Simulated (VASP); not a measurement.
Input for VASP

INCAR:
```
SYSTEM = NiAl
PREC = Accurate
ENCUT = 180
EDIFF = 1E-6
NELM = 100
ALGO = Normal
LREAL = .FALSE.
LASPH = .TRUE.
ISMEAR = 1
SIGMA = 0.1
GGA = PE
LMAXMIX = 4
LWAVE = .FALSE.
LCHARG = .FALSE.
ISIF = 3
IBRION = 2
NSW = 40
EDIFFG = -0.01
```

**KPOINTS**
```
Automatic mesh
0
Gamma
10 10 10
0 0 0
```

POSCAR:
```
NiAl
1
    2.8900000000     0.0000000000     0.0000000000
    0.0000000000     2.8900000000     0.0000000000
    0.0000000000     0.0000000000     2.8900000000
Al Ni
1 1
Direct
  0.5000000000   0.5000000000   0.5000000000
  0.0000000000   0.0000000000   0.0000000000
```

POTCAR, in this order: Al Ni (PBE.64 set). Program: vasp_std.

The resulting files:

File standard output:
```
...
DAV:   1    -0.183031716993E+03   -0.17368E+03   -0.20561E+03  1454   0.733E+02    0.417E+02
DAV:   2     0.442802501532E+02    0.22731E+03   -0.56611E+02  1178   0.694E+02    0.758E+01
DAV:   3     0.698424727123E+02    0.25562E+02   -0.40620E+01  1188   0.796E+01    0.510E+01
DAV:   4     0.817050601616E+02    0.11863E+02   -0.56256E+00  1342   0.493E+01    0.234E+01
DAV:   5     0.830058405816E+02    0.13008E+01   -0.18578E+00  1432   0.245E+01    0.788E+00
DAV:   6     0.829458038418E+02   -0.60037E-01   -0.15996E-01  1582   0.709E+00    0.128E+00
DAV:   7     0.829475296866E+02    0.17258E-02   -0.10283E-02  1542   0.260E+00    0.717E-01
DAV:   8     0.829475050196E+02   -0.24667E-04   -0.86051E-04  1334   0.557E-01    0.167E-01
DAV:   9     0.829474974041E+02   -0.76155E-05   -0.19519E-05  1426   0.710E-02    0.315E-02
DAV:  10     0.829475042414E+02    0.68373E-05   -0.13090E-05  1194   0.106E-01    0.156E-02
DAV:  11     0.829475041045E+02   -0.13691E-06   -0.19656E-07   670   0.564E-03
   2 F= 0.82947504E+02 E0= 0.82947650E+02  d E =0.923000E+02
 trial-energy change:   92.299971  1 .order  107.543802  -19.741628  234.829233
 step:   0.1138(harm=  0.0775)  dis= 0.00000  next Energy=   -10.497973 (dE=-0.115E+01)
 bond charge predicted
       N       E                     dE             d eps       ncg     rms          rms(c)
DAV:   1    -0.157399043543E+03   -0.24035E+03   -0.34719E+03  1124   0.713E+02    0.804E+01
DAV:   2    -0.413566795253E+02    0.11604E+03   -0.24933E+02  1172   0.154E+02    0.887E+01
DAV:   3    -0.204237097579E+02    0.20933E+02   -0.86045E+01  1262   0.120E+02    0.354E+01
DAV:   4    -0.270495745839E+02   -0.66259E+01   -0.18576E+02  1172   0.200E+02    0.410E+01
DAV:   5    -0.107688691280E+02    0.16281E+02   -0.42274E+01  1194   0.826E+01    0.732E+00
DAV:   6    -0.109038409641E+02   -0.13497E+00   -0.65485E-01  1184   0.903E+00    0.565E+00
DAV:   7    -0.108984952960E+02    0.53457E-02   -0.35889E-03  1156   0.585E-01    0.545E+00
DAV:   8    -0.107799837337E+02    0.11851E+00   -0.10779E+00  1202   0.129E+01    0.575E-01
DAV:   9    -0.107785790363E+02    0.14047E-02   -0.11726E-02  1154   0.123E+00    0.834E-01
DAV:  10    -0.107749586595E+02    0.36204E-02   -0.12258E-02  1206   0.123E+00    0.221E-01
DAV:  11    -0.107748546165E+02    0.10404E-03   -0.16886E-03  1222   0.447E-01    0.913E-02
DAV:  12    -0.107748262603E+02    0.28356E-04   -0.20891E-04  1188   0.180E-01    0.352E-02
DAV:  13    -0.107748261617E+02    0.98576E-07   -0.22814E-06   656   0.173E-02
   3 F= -.10774826E+02 E0= -.10774892E+02  d E =-.142236E+01
 curvature:  -0.04 expect dE=-0.532E-01 dE for cont linesearch -0.532E-01
 ZBRENT: interpolating
 opt :   0.1330  next Energy=   -10.824902 (dE=-0.147E+01)
 bond charge predicted
       N       E                     dE             d eps       ncg     rms          rms(c)
DAV:   1    -0.109813474823E+02   -0.20652E+00   -0.17129E+00  1178   0.185E+01    0.319E+00
DAV:   2    -0.110132239200E+02   -0.31876E-01   -0.31608E+00  1202   0.230E+01    0.284E+00
DAV:   3    -0.108625038254E+02    0.15072E+00   -0.98826E-01  1190   0.134E+01    0.409E-01
DAV:   4    -0.108595566786E+02    0.29471E-02   -0.63313E-03  1136   0.604E-01    0.167E-01
DAV:   5    -0.108592309472E+02    0.32573E-03   -0.18299E-03  1208   0.519E-01    0.269E-02
DAV:   6    -0.108592377066E+02   -0.67594E-05   -0.30602E-05  1146   0.476E-02    0.105E-02
DAV:   7    -0.108592369420E+02    0.76458E-06   -0.32514E-06  1022   0.255E-02
   4 F= -.10859237E+02 E0= -.10859393E+02  d E =-.150677E+01
 curvature:  -0.04 expect dE=-0.174E-01 dE for cont linesearch -0.174E-01
 ZBRENT: interpolating
 opt :   0.1604  next Energy=   -10.901819 (dE=-0.155E+01)
 bond charge predicted
       N       E                     dE             d eps       ncg     rms          rms(c)
DAV:   1    -0.111566463868E+02   -0.29741E+00   -0.34878E+00  1178   0.271E+01    0.459E+00
DAV:   2    -0.112018138311E+02   -0.45167E-01   -0.62448E+00  1200   0.336E+01    0.388E+00
DAV:   3    -0.109106029254E+02    0.29121E+00   -0.18767E+00  1190   0.192E+01    0.575E-01
DAV:   4    -0.109048095041E+02    0.57934E-02   -0.12555E-02  1138   0.876E-01    0.261E-01
DAV:   5    -0.109040080460E+02    0.80146E-03   -0.39066E-03  1240   0.780E-01    0.392E-02
DAV:   6    -0.109040259847E+02   -0.17939E-04   -0.76616E-05  1136   0.736E-02    0.164E-02
DAV:   7    -0.109040253328E+02    0.65187E-06   -0.39171E-06  1064   0.272E-02
   5 F= -.10904025E+02 E0= -.10904247E+02  d E =-.155156E+01
 curvature:  -0.09 expect dE=-0.177E-05 dE for cont linesearch -0.177E-05
 trial: gam=-0.00100 g(F)=  0.509E-68 g(S)=  0.199E-04 ort = 0.198E-01 (trialstep = 0.832E+00)
 search vector abs. value=  0.120E-09
 reached required accuracy - stopping structural energy minimisation
```

OUTCAR:
```
------------------------ aborting loop because EDIFF is reached ----------------------------------------
  FORCE on cell =-STRESS in cart. coord.  units (eV):
  Direction    XX          YY          ZZ          XY          YZ          ZX
  --------------------------------------------------------------------------------------
  Total       -0.0165680     -0.0165680     -0.0165680     -0.0000000     -0.0000000      0.0000000
  in kB       -1.3406076     -1.3406076     -1.3406076     -0.0000000     -0.0000000      0.0000000
  external PRESSURE =      -1.3406076 kB  Pullay stress =       0.0000000 kB
  volume of cell :       19.80
      direct lattice vectors                 reciprocal lattice vectors
     2.705369730 -0.000000000  0.000000000     0.369635244  0.000000000  0.000000000
    -0.000000000  2.705369730  0.000000000     0.000000000  0.369635244  0.000000000
    -0.000000000 -0.000000000  2.705369730    -0.000000000 -0.000000000  0.369635244
 POSITION                                       TOTAL-FORCE (eV/Angst)
 -----------------------------------------------------------------------------------
      1.35268      1.35268      1.35268         0.000000      0.000000      0.000000
      0.00000      0.00000      0.00000        -0.000000     -0.000000      0.000000
 -----------------------------------------------------------------------------------
    total drift:                                0.000000     -0.000000     -0.000000
  FREE ENERGIE OF THE ION-ELECTRON SYSTEM (eV)
  ---------------------------------------------------
  free  energy   TOTEN  =       -10.9040253328 eV

  energy  without entropy=      -10.9046899451  energy(sigma->0) =      -10.90424687

 reached required accuracy - stopping structural energy minimisation
```
(Selected blocks of OUTCAR.)

Question: From input and log, find the fault in this run and mend it.

Answer: The cause: ENCUT is too low for a cell relaxation, so Pulay stress biases the volume. The run ends without an error. Against the sound run, the energy per atom (σ→0) falls by 0.180 eV/atom (an artefact of the low cutoff, not a more stable crystal); the volume decreases by 18 %. The small final pressure doesn't show that the volume is right, since it contains the Pulay stress. To mend it, set ENCUT = 400.

The mended run (PBE GGA, plane waves, VASP's PBE PAW potentials (set 64)) converges, and its OSZICAR ends with
```
   1 F= -.10543939E+02 E0= -.10543895E+02  d E =-.105439E+02
```

The compound is NiAl in the CsCl type structure. The run is not spin-polarised, so no magnetic state was tried. The electron count is odd and the run is not spin-polarised, which forces a metal.
